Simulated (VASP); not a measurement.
These are PBE GGA, VASP's PBE PAW potentials (set 64) (plane waves; VASP 6.6.1) values and carry that method's errors.

VASP ran on this input.

POSCAR:
```
TiN on Cu
1
    5.1929180000     0.0000000000     0.0000000000
   -2.5964590000     4.4971990000     0.0000000000
    0.0000000000     0.0000000000    29.4726160000
Cu N Ti
16 9 9
Direct
  0.0002173193   0.0003419696   0.2547072612
  0.1666670000   0.3333330000   0.3250883437
  0.3330322714   0.1669572582   0.3955256343
  0.9999273968   0.0004056271   0.4660458721
  0.0001246502   0.4997826807   0.2547072612
  0.1667637117   0.8333967270   0.3251742045
  0.3330427418   0.6660760132   0.3955256343
  0.0004782302   0.5000726032   0.4660458721
  0.5000000000   0.0000000000   0.2546748361
  0.6666340154   0.3332362883   0.3251742045
  0.8339239868   0.1669677286   0.3955256343
  0.5000000000   0.0000000000   0.4613654574
  0.4996580304   0.4998753498   0.2547072612
  0.6666032730   0.8333659846   0.3251742045
  0.8333330000   0.6666670000   0.3954385983
  0.4995943729   0.4995217698   0.4660458721
  0.4999901750   0.3333361672   0.7391444983
  0.1666670000   0.3333330000   0.6608005253
  0.5000840189   0.6667004823   0.5784088328
  0.8333459922   0.0000098250   0.7391444983
  0.5000000000   0.0000000000   0.6607431524
  0.8332995177   0.3333835365   0.5784088328
  0.1666638328   0.6666540078   0.7391444983
  0.8333330000   0.6666670000   0.6607883802
  0.1666164635   0.9999159811   0.5784088328
  0.5000333901   0.6666287257   0.7128702501
  0.5000417244   0.3334068430   0.6198762753
  0.1666670000   0.3333330000   0.5405210699
  0.8333712743   0.3334046645   0.7128702501
  0.8333651187   0.9999582756   0.6198762753
  0.5000000000   0.0000000000   0.5441148059
  0.1665953355   0.9999666099   0.7128702501
  0.1665931570   0.6666348813   0.6198762753
  0.8333330000   0.6666670000   0.5406573448
```

### KPOINTS
```
Automatic mesh
0
Gamma
5 5 1
0 0 0
```

### INCAR
```
SYSTEM=TiN on Cu
PREC=Normal; ENCUT=450; LREAL=Auto
LASPH=T; SYMPREC=1E-4
EDIFF=1E-6; NELM=100; NELMIN=4
ALGO=Normal; LMAXMIX=4
ISMEAR=1; SIGMA=0.1
GGA=PE
LWAVE=F; LCHARG=F; LORBIT=11
LVHAR=T
DIPOL=0.5 0.5 0.5
LDIPOL=T; IDIPOL=3
```

POTCAR, in this order: Cu N Ti (PBE.64 set). Program: vasp_std. Read from the step before: WAVECAR.

The run wrote:

**OSZICAR**
```
       N       E                     dE             d eps       ncg     rms          rms(c)
DAV:   1    -0.225008991700E+03   -0.22501E+03   -0.18140E-03  2872   0.697E-01    0.133E-01
DAV:   2    -0.225080608536E+03   -0.71617E-01   -0.21355E-01  2688   0.792E+00    0.109E+00
DAV:   3    -0.225008120370E+03    0.72488E-01   -0.63783E-02  2424   0.755E+00    0.862E-02
DAV:   4    -0.225008099820E+03    0.20549E-04   -0.21489E-03  2440   0.427E-01    0.279E-02
DAV:   5    -0.225008128028E+03   -0.28208E-04   -0.35280E-04  2264   0.133E-01    0.187E-02
DAV:   6    -0.225008120158E+03    0.78700E-05   -0.73936E-05  2064   0.874E-02    0.500E-03
DAV:   7    -0.225008121566E+03   -0.14080E-05   -0.17118E-05  1976   0.213E-02    0.360E-03
DAV:   8    -0.225008121814E+03   -0.24853E-06   -0.39629E-06  1560   0.232E-02
   1 F= -.22500812E+03 E0= -.22500881E+03  d E =0.207639E-02
```

File OUTCAR:
```
------------------------ aborting loop because EDIFF is reached ----------------------------------------
  FORCE on cell =-STRESS in cart. coord.  units (eV):
  Direction    XX          YY          ZZ          XY          YZ          ZX
  --------------------------------------------------------------------------------------
  Total        3.6869905      3.6869906      6.7268904     -0.0000050      0.0000000      0.0000000
  in kB        8.5824314      8.5824318     15.6585909     -0.0000116      0.0000000      0.0000000
  external PRESSURE =      10.9411514 kB  Pullay stress =       0.0000000 kB
  volume of cell :      688.29
      direct lattice vectors                 reciprocal lattice vectors
     5.192918000  0.000000000  0.000000000     0.192569958  0.111180315  0.000000000
    -2.596459000  4.497199000  0.000000000     0.000000000  0.222360629  0.000000000
     0.000000000  0.000000000 29.472616000     0.000000000  0.000000000  0.033929801
 POSITION                                       TOTAL-FORCE (eV/Angst)
 -----------------------------------------------------------------------------------
      0.00024      0.00154      7.50689         0.004369      0.009324      0.078238
      0.00000      1.49906      9.58120        -0.000000     -0.000000     -0.049004
      1.29591      0.75084     11.65718        -0.150762      0.089271     -0.354443
      5.19149      0.00182     13.73559        -0.021056      0.004139      0.003558
     -1.29702      2.24762      7.50689         0.005890     -0.008445      0.078238
     -1.29789      3.74795      9.58373         0.000836      0.002846     -0.019782
      0.00002      2.99548     11.65718        -0.001930     -0.175199     -0.354443
     -1.29593      2.24893     13.73559         0.014112      0.016166      0.003558
      2.59646      0.00000      7.50593        -0.000000     -0.000000      0.088095
      2.59654      1.49863      9.58373         0.002047     -0.002147     -0.019782
      3.89697      0.75089     11.65718         0.152692      0.085928     -0.354443
      2.59646      0.00000     13.59765        -0.000000     -0.000000      0.163262
      1.29678      2.24804      7.50689        -0.010259     -0.000878      0.078238
      1.29782      3.74781      9.58373        -0.002883     -0.000699     -0.019782
      2.59646      2.99813     11.65461        -0.000000     -0.000000     -0.208104
      1.29736      2.24645     13.73559         0.006944     -0.020305      0.003558
      1.73091      1.49908     21.78452         0.001636     -0.004235      0.579168
      0.00000      1.49906     19.47552        -0.000000     -0.000000     -0.681254
      0.86583      2.99828     17.04722         0.090450     -0.170885      0.243001
      4.32747      0.00004     21.78452        -0.004485      0.000701      0.579168
      2.59646      0.00000     19.47383        -0.000000     -0.000000     -0.545632
      3.46164      1.49929     17.04722         0.102766      0.163774      0.243001
     -0.86547      2.99808     21.78452         0.002850      0.003534      0.579168
      2.59646      2.99813     19.47516        -0.000000     -0.000000     -0.666775
     -1.73102      4.49682     17.04722        -0.193216      0.007111      0.243001
      0.86576      2.99796     21.01015        -0.012024      0.015451     -0.705844
      1.73100      1.49940     18.26938        -0.076762      0.106014      1.749910
      0.00000      1.49906     15.93057        -0.000000     -0.000000     -0.418723
      3.46196      1.49939     21.01015        -0.007369     -0.018138     -0.705844
      1.73125      4.49701     18.26938         0.130192      0.013471      1.749910
      2.59646      0.00000     16.03649        -0.000000     -0.000000     -1.984353
     -1.73126      4.49705     21.01015         0.019393      0.002687     -0.705844
     -0.86579      2.99799     18.26938        -0.053430     -0.119485      1.749910
      2.59646      2.99813     15.93459        -0.000000     -0.000000     -0.418930
 -----------------------------------------------------------------------------------
    total drift:                               -0.000009      0.000036     -0.006297
  FREE ENERGIE OF THE ION-ELECTRON SYSTEM (eV)
  ---------------------------------------------------
  free  energy   TOTEN  =      -225.0081218144 eV

  energy  without entropy=     -225.0101982028  energy(sigma->0) =     -225.00881394

 total charge

# of ion       s       p       d       tot
------------------------------------------
    1        0.445   0.272   9.189   9.905
    2        0.430   0.366   9.172   9.968
    3        0.449   0.373   9.171   9.993
    4        0.464   0.378   9.140   9.983
    5        0.445   0.272   9.189   9.905
    6        0.437   0.353   9.184   9.974
    7        0.449   0.373   9.171   9.993
    8        0.464   0.378   9.140   9.983
    9        0.439   0.277   9.183   9.899
   10        0.437   0.353   9.184   9.974
   11        0.449   0.373   9.171   9.993
   12        0.455   0.377   9.172  10.003
   13        0.445   0.272   9.189   9.905
   14        0.437   0.353   9.184   9.974
   15        0.446   0.362   9.171   9.980
   16        0.464   0.378   9.140   9.983
   17        1.304   2.425   0.000   3.729
   18        1.260   2.417   0.000   3.677
   19        1.267   2.491   0.000   3.759
   20        1.304   2.425   0.000   3.729
   21        1.260   2.419   0.000   3.679
   22        1.267   2.491   0.000   3.759
   23        1.304   2.425   0.000   3.729
   24        1.260   2.417   0.000   3.677
   25        1.267   2.491   0.000   3.759
   26        0.568   0.969   2.871   4.408
   27        0.493   0.897   2.757   4.148
   28        0.488   0.801   2.700   3.989
   29        0.568   0.969   2.871   4.408
   30        0.493   0.897   2.757   4.148
   31        0.507   0.828   2.812   4.147
   32        0.568   0.969   2.871   4.408
   33        0.493   0.897   2.757   4.148
   34        0.490   0.804   2.701   3.995
--------------------------------------------------
tot         23.320  35.543 171.848 230.710
```
(Selected blocks of OUTCAR.)

This is a static run: its electronic loop converged, but the atoms were held fixed and forces of up to 2 eV/Å remain, so the interface isn't relaxed at this level.  At this cut-off the stress carries a Pulay error, which pulls relaxed volumes low.

The cell is a hypothetical stack of Cu(111) and polar TiN(111) with vacuum, on one in-plane lattice, for which the Cu is stretched by about 1.7%.
